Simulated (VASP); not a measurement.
# Li27CO2 in VASP: single point with PBE+D3(BJ)

Aim: the single point of Li27CO2 with PBE+D3(BJ).

Everything below comes from runs of VASP 6.6.1. Logs are shortened: lines on timing, memory, paths and dates and some standing lists are left out, and cuts for length are marked.

## Step 1: The cell of the first run

The cell holds a slab with vacuum, 30 atoms: a = 10.470 Å, b = 9.067 Å, c = 17.936 Å, α = 90.00°, β = 90.00°, γ = 54.74°.

## Step 2: Single point, PBE+D3(BJ)

INCAR reads:

```
SYSTEM = Li27CO2
PREC = Accurate
ENCUT = 520
EDIFF = 1E-7
ISMEAR = -1
SIGMA = 0.1
LREAL = Auto
LASPH = .True.
NELM = 60
ALGO = Normal
ISIF = 2
LWAVE = .False.
LCHARG = .False.
GGA = PE
IVDW = 12
NBANDS = 70
```

KPOINTS reads:

```
Automatic mesh
0
Gamma
  2 2 1
  0 0 0
```

POSCAR reads:

```
Li27CO2
1.0
   10.4700000000      0.0000000000      0.0000000000
    5.2350000000      7.4034080000      0.0000000000
    0.0000000000      0.0000000000     17.9356050000
Li C O
27 1 2
Direct
    0.0000000000      0.0000000000      0.0557550191
    0.3333333333      0.0000000000      0.0557550191
    0.6666666667      0.0000000000      0.0557550191
    0.0000001801      0.3333329731      0.0557550191
    0.3333335134      0.3333329731      0.0557550191
    0.6666668468      0.3333329731      0.0557550191
    0.0000003602      0.6666659463      0.0557550191
    0.3333336935      0.6666659463      0.0557550191
    0.6666670269      0.6666659463      0.0557550191
   -0.2354746235      0.4278164867      0.1692833891
    0.1126228397      0.4027199365      0.1974675513
    0.6098640752      0.2530321171      0.2299838784
   -0.2368674745      0.7315955030      0.1934531899
    0.2504854460      0.5794493563      0.1720599891
    0.4310184626      0.7879344216      0.1818171174
   -0.0790225954      0.8846736530      0.1861158294
    0.0555695191      1.0751264823      0.1978857139
    0.4738522413      1.0755046865      0.1785275713
   -0.0862468145      0.0646999328      0.3236690371
    0.2753020032      0.0421562610      0.3167108107
    0.6227681077     -0.0804359290      0.3228884668
   -0.0488883666      0.3993431133      0.3348200409
    0.3905301499      0.2565710278      0.3261222579
    0.5412649378      0.3462189305      0.3770934964
   -0.0409713799      0.7475206013      0.3321995550
    0.2160944082      0.7323384042      0.3071711269
    0.6312634681      0.5399945539      0.2900599116
    0.7555577793     -0.0001891021      0.3031902186
    0.6015281528      0.1408405426      0.3397878131
    0.7039840808     -0.0196396038      0.2289468351
```

Potentials or basis: VASP PAW PBE potentials, release 64 (Li_sv, C, O).

Launch:

```bash
> cat potpaw_PBE.64/Li_sv/POTCAR potpaw_PBE.64/C/POTCAR potpaw_PBE.64/O/POTCAR > POTCAR
> mpirun -np 1 vasp_std > vasp.out
```

OUTCAR:

```text
SYSTEM = Li27CO2
   PREC = Accurate
   ENCUT = 520
   EDIFF = 1E-7
   ISMEAR = -1
   LREAL = Auto
   LASPH = .True.
   NELM = 60
   ISIF = 2
   GGA = PE
   IVDW = 12
 IVDW          = 12

 ion  position               nearest neighbor table
   1  0.000  0.000  0.056-
   2  0.333  0.000  0.056-
   3  0.667  0.000  0.056-
   4  0.000  0.333  0.056-
   5  0.333  0.333  0.056-
   6  0.667  0.333  0.056-
   7  0.000  0.667  0.056-
   8  0.333  0.667  0.056-  14 2.55
   9  0.667  0.667  0.056-
  10  0.765  0.428  0.169-  27 2.46
  11  0.113  0.403  0.197-
  12  0.610  0.253  0.230-  30 2.07  29 2.24  28 2.30
  13  0.763  0.732  0.193-  30 2.06
  14  0.250  0.579  0.172-   8 2.55
  15  0.431  0.788  0.182-
  16  0.921  0.885  0.186-  30 2.06
  17  0.056  0.075  0.198-
  18  0.474  0.076  0.179-  30 2.23
  19  0.914  0.065  0.324-  28 2.09
  20  0.275  0.042  0.317-
  21  0.623  0.920  0.323-  29 1.91  28 1.94  30 2.10  23 2.58
  22  0.951  0.399  0.335-
  23  0.391  0.257  0.326-  29 1.83  24 2.34  21 2.58
  24  0.541  0.346  0.377-  29 1.72  23 2.34
  25  0.959  0.748  0.332-  28 2.10
  26  0.216  0.732  0.307-
  27  0.631  0.540  0.290-  10 2.46
  28  0.756  1.000  0.303-  30 1.49  29 1.51  21 1.94  19 2.09  25 2.10  12 2.30
  29  0.602  0.141  0.340-  28 1.51  24 1.72  23 1.83  21 1.91  12 2.24
  30  0.704  0.980  0.229-  28 1.49  16 2.06  13 2.06  12 2.07  21 2.10  18 2.23

  LATTYP: Found a base centered orthorhombic cell.
 ALAT       =    10.4700000000
 B/A-ratio  =     1.4142135626
 C/A-ratio  =     1.7130472779

  Lattice vectors:

 A1 = (   5.2350000000,  -7.4034080000,   0.0000000000)
 A2 = (   5.2350000000,   7.4034080000,   0.0000000000)
 A3 = (   0.0000000000,   0.0000000000,  17.9356050000)

Analysis of symmetry for initial positions (statically):
=====================================================================
 Subroutine PRICEL returns:
 Original cell was already a primitive cell.

 Routine SETGRP: Setting up the symmetry group for a
 base centered orthorhombic supercell.

 Subroutine GETGRP returns: Found  1 space group operations
 (whereof  1 operations were pure point group operations)
 out of a pool of  8 trial point group operations.

The static configuration has the point symmetry C_1 .

Analysis of symmetry for dynamics (positions and initial velocities):
=====================================================================
 Subroutine PRICEL returns:
 Original cell was already a primitive cell.

 Routine SETGRP: Setting up the symmetry group for a
 base centered orthorhombic supercell.

 Subroutine GETGRP returns: Found  1 space group operations
 (whereof  1 operations were pure point group operations)
 out of a pool of  8 trial point group operations.

The dynamic configuration has the point symmetry C_1 .

 Subroutine INISYM returns: Found  1 space group operations
 (whereof  1 operations are pure point group operations),
 and found     1 'primitive' translations

----------------------------------------------------------------------------------------

                                     Primitive cell

  volume of cell :    1390.2548

  direct lattice vectors                    reciprocal lattice vectors
    10.470000000  0.000000000  0.000000000     0.095510984 -0.067536464  0.000000000
     5.235000000  7.403408000  0.000000000     0.000000000  0.135072929  0.000000000
     0.000000000  0.000000000 17.935605000     0.000000000  0.000000000  0.055755019

  length of vectors
    10.470000000  9.067285978 17.935605000     0.116976588  0.135072929  0.055755019

  position of ions in fractional coordinates (direct lattice)
     0.000000000  0.000000000  0.055755019
     0.333333333  0.000000000  0.055755019
     0.666666667  0.000000000  0.055755019
     0.000000180  0.333332973  0.055755019
     0.333333513  0.333332973  0.055755019
     0.666666847  0.333332973  0.055755019
[... 22 lines left out ...]
     0.601528153  0.140840543  0.339787813
     0.703984081  0.980360396  0.228946835

  ion indices of the primitive-cell ions
   primitive index   ion index
                 1           1
                 2           2
                 3           3
                 4           4
                 5           5
                 6           6
[... 22 lines left out ...]
                29          29
                30          30

----------------------------------------------------------------------------------------

 KPOINTS: Automatic mesh

Automatic generation of k-mesh.
 Grid dimensions read from file:
 generate k-points for:    2    2    1

 Generating k-lattice:

  Cartesian coordinates                     Fractional coordinates (reciprocal lattice)
     0.047755492 -0.033768232  0.000000000     0.500000000  0.000000000  0.000000000
     0.000000000  0.067536464  0.000000000     0.000000000  0.500000000  0.000000000
     0.000000000  0.000000000  0.055755019     0.000000000  0.000000000  1.000000000

  Length of vectors
     0.058488294  0.067536464  0.055755019

  Shift w.r.t. Gamma in fractional coordinates (k-lattice)
     0.000000000  0.000000000  0.000000000

 Subroutine IBZKPT returns following result:
 ===========================================

 Found      4 irreducible k-points:

 Following reciprocal coordinates:
            Coordinates               Weight
  0.000000  0.000000  0.000000      1.000000
  0.500000  0.000000  0.000000      1.000000
  0.500000  0.500000  0.000000      1.000000
  0.000000  0.500000  0.000000      1.000000
   k-points           NKPTS =      4   k-points in BZ     NKDIM =      4   number of bands    NBANDS=     70
   number of dos      NEDOS =    301   number of ions     NIONS =     30
   total plane-waves  NPLWV = 784000
   dimension x,y,z NGX =    80 NGY =   70 NGZ =  140
   dimension x,y,z NGXF=   160 NGYF=  140 NGZF=  280
   ions per type =              27   1   2
   NGX,Y,Z   is equivalent  to a cutoff of  12.70, 12.83, 12.98 a.u.
   NGXF,Y,Z  is equivalent  to a cutoff of  25.41, 25.67, 25.95 a.u.
 SYSTEM =  Li27CO2
   PREC   = accura    normal or accurate (medium, high low for compatibility)
   ISTART =      0    job   : 0-new  1-cont  2-samecut
   ICHARG =      2    charge: 1-file 2-atom 10-const
   ISPIN  =      1    spin polarized calculation?
   LNONCOLLINEAR =      F non collinear calculations
   LSORBIT =      F    spin-orbit coupling
   LASPH  =      T    aspherical Exc in radial PAW
   ENCUT  =  520.0 eV  38.22 Ry    6.18 a.u.  19.47 16.86 33.35*2*pi/ulx,y,z
   NELM   =     60;   NELMIN=  2; NELMDL= -5     # of ELM steps
   EDIFF  = 0.1E-06   stopping-criterion for ELM
   LREAL  =      T    real-space projection
   EDIFFG = 0.1E-05   stopping-criterion for IOM
   NSW    =      0    number of steps for IOM
   IBRION =     -1    ionic relax: 0-MD 1-quasi-New 2-CG
   NFREE  =      0    steps in history (QN), initial steepest desc. (CG)
   ISIF   =      2    stress and relaxation
   ISYM   =      2    0-nonsym 1-usesym 2-fastsym
   POTIM  = 0.5000    time-step for ionic-motion
   TEBEG  =    0.0;   TEEND  =   0.0 temperature during run
   PSTRESS=    0.0 pullay stress
   NELECT =      97.0000    total number of electrons
   NUPDOWN=      -1.0000    fix difference up-down
   EMIN   =  10.00;   EMAX   =-10.00  energy-range for DOS
   EFERMI =   0.00;   METHOD = LEGACY
   ISMEAR =    -1;   SIGMA  =   0.10  broadening in eV -4-tet -1-fermi 0-gaus
   EFERMI_NEDOS =   21; number of points for ismear=-14 and -15
   IALGO  =     38    algorithm
   IMIX   =      4    mixing-type and parameters
     AMIX     =   0.40;   BMIX     =  1.00
     AMIX_MAG =   1.60;   BMIX_MAG =  1.00
  volume/ion in A,a.u.               =      46.34       312.73
  Fermi-wavevector in a.u.,A,eV,Ry     =   0.673960  1.273599  6.180062  0.454222
  Thomas-Fermi vector in A             =   1.750535
   LORBIT       =      0    0 simple, 1 ext, 2 COOP (PROOUT), +10 PAW based schemes
   GGA     = PE    functional components
   LHFCALC =     F    Hartree Fock is set to
   AEXX    =    0.0000 exact exchange contribution
   IVDW    =    12    specifies the selected vdW correction
   LEPSILON=     F    determine dielectric tensor
   LRPA    =     F    only Hartree local field effects (RPA)
 non-spin polarized calculation
  energy-cutoff  :      520.00
  volume of cell :     1390.25
 maximum number of plane-waves:     37499
 NGX is ok and might be reduce to    80
   NGX = 39   NGY = 33   NGZ = 67

 number of electron      96.9999996 magnetization

 Free energy of the ion-electron system (eV)
  ---------------------------------------------------
  ext. energy  EPLUGINS =         0.00000000
  ---------------------------------------------------
  free energy    TOTEN  =       -70.54689711 eV

  energy without entropy =      -70.08563358  energy(sigma->0) =      -70.31626535

 E-fermi :  -1.4122     XC(G=0):  -3.8352

 val. band max:       -1.4137512407   @ k =   0.5000   0.0000   0.0000
 cond. band min:      -1.3901885209   @ k =   0.5000   0.5000   0.0000
 fundamental gap:      0.0235627198
 Fermi energy:        -1.4122253791

 k-point     1 :       0.0000    0.0000    0.0000
  band No.  band energies     occupation
      1     -48.7547      2.00000
      2     -48.6609      2.00000
      3     -48.6016      2.00000
      4     -48.5022      2.00000
      5     -48.4962      2.00000
      6     -48.4906      2.00000
[... 52 lines left out ...]
     59       0.1803      0.00000
     60       0.3918      0.00000

 k-point     2 :       0.5000    0.0000    0.0000
  band No.  band energies     occupation
      1     -48.7547      2.00000
      2     -48.6609      2.00000
      3     -48.6016      2.00000
      4     -48.5021      2.00000
      5     -48.4962      2.00000
      6     -48.4906      2.00000
[... 52 lines left out ...]
     59      -0.1685      0.00001
     60       0.0929      0.00000

 k-point     3 :       0.5000    0.5000    0.0000
  band No.  band energies     occupation
      1     -48.7547      2.00000
      2     -48.6609      2.00000
      3     -48.6016      2.00000
      4     -48.5021      2.00000
      5     -48.4962      2.00000
      6     -48.4906      2.00000
[... 52 lines left out ...]
     59      -0.2854      0.00003
     60      -0.0130      0.00000

 k-point     4 :       0.0000    0.5000    0.0000
  band No.  band energies     occupation
      1     -48.7547      2.00000
      2     -48.6609      2.00000
      3     -48.6016      2.00000
      4     -48.5021      2.00000
      5     -48.4962      2.00000
      6     -48.4906      2.00000
[... 52 lines left out ...]
     59      -0.1383      0.00001
     60       0.0151      0.00000
 [bands above 60 left out]

------------------------ aborting loop because EDIFF is reached ----------------------------------------

 Edisp (eV)   -3.45076

 E8    (eV) :    -1.4775

  FORCE on cell =-STRESS in cart. coord.  units (eV):
  Direction    XX          YY          ZZ          XY          YZ          ZX
  --------------------------------------------------------------------------------------
  -------------------------------------------------------------------------------------
  Total      -5.00691    -7.89369    -2.26461     4.73205     0.06976    -0.92694
  in kB      -5.77013    -9.09696    -2.60982     5.45338     0.08039    -1.06824
  external pressure =       -5.83 kB  Pullay stress =        0.00 kB

 VOLUME and BASIS-vectors are now :
 -----------------------------------------------------------------------------
  energy-cutoff  :      520.00
  volume of cell :     1390.25
      direct lattice vectors                 reciprocal lattice vectors
    10.470000000  0.000000000  0.000000000     0.095510984 -0.067536464  0.000000000
     5.235000000  7.403408000  0.000000000     0.000000000  0.135072929  0.000000000
     0.000000000  0.000000000 17.935605000     0.000000000  0.000000000  0.055755019

 POSITION                                       TOTAL-FORCE (eV/Angst)
 -----------------------------------------------------------------------------------
      0.00000      0.00000      1.00000         0.028171     -0.014597     -0.076758
      3.49000      0.00000      1.00000        -0.009539      0.082370     -0.029366
      6.98000      0.00000      1.00000         0.104958      0.000358     -0.033985
      1.74500      2.46780      1.00000        -0.017341      0.004740      0.077493
      5.23500      2.46780      1.00000        -0.043316     -0.046195     -0.070706
      8.72500      2.46780      1.00000        -0.187630     -0.043988      0.035140
[... 22 lines left out ...]
      7.03530      1.04270      6.09430         0.443410     -1.204189     -0.710195
     12.50290      7.25801      4.10630         0.146137     -0.198442      0.491654
 -----------------------------------------------------------------------------------
    total drift:                               -0.002511     -0.014140      0.014823

  FREE ENERGIE OF THE ION-ELECTRON SYSTEM (eV)
  ---------------------------------------------------
  free  energy   TOTEN  =       -73.9976525527 eV

  energy  without entropy=      -73.5363890249  energy(sigma->0) =      -73.76702079
```

Wall time 29 min (1 thread of AMD EPYC 7R43 (Zen 3), shared host); peak memory 1.4 GiB.

Results:

| Quantity | Value |
| --- | --- |
| Free energy | -73.9977 eV |
| Largest force | 1.655 eV/Å |
| Band gap on the k mesh | zero (an odd number of electrons rules out a gap without spin polarisation) |
| Dispersion energy per atom | -0.115 eV |

Forces on the atoms (eV/Å):
```
Li   0.028 -0.015 -0.077
Li  -0.010  0.082 -0.029
Li   0.105  0.000 -0.034
Li  -0.017  0.005  0.077
Li  -0.043 -0.046 -0.071
Li  -0.188 -0.044  0.035
Li   0.033 -0.103 -0.004
Li   0.158  0.059 -0.191
Li  -0.022  0.161 -0.136
Li   0.210 -0.313  0.010
Li  -0.093 -0.144  0.093
Li   0.044 -0.409 -0.093
Li   0.223  0.310  0.224
Li   0.141 -0.014  0.344
Li  -0.158 -0.093  0.107
Li  -0.422  0.430  0.210
Li   0.352  0.024 -0.038
Li   0.300 -0.077  0.378
Li   0.131  0.480  0.067
Li  -0.275 -0.216 -0.113
Li  -0.480 -0.466  0.046
Li  -0.006 -0.014 -0.174
Li  -0.454  0.276 -0.388
Li   0.720  0.580  0.436
Li  -0.366 -0.210 -0.062
Li   0.663 -0.270 -0.078
Li  -0.036  0.429  0.363
C   -1.127  1.000 -0.684
O    0.443 -1.204 -0.710
O    0.146 -0.198  0.492
```

Caveat: the k points lie up to 0.37 Å⁻¹ apart, too coarse for converged energies and pressures of a metal; the cutoff is under 1.25 times the usual one of these potentials, so pressure, stress and relaxed cells hold a basis-set (Pulay) error; there is no dipole correction, which matters where the two faces differ; an odd number of electrons without spin polarisation forces a metal; a magnetic or distorted state may lie lower.

The gap in the log of VASP goes by the Fermi energy; the results here count the filled bands.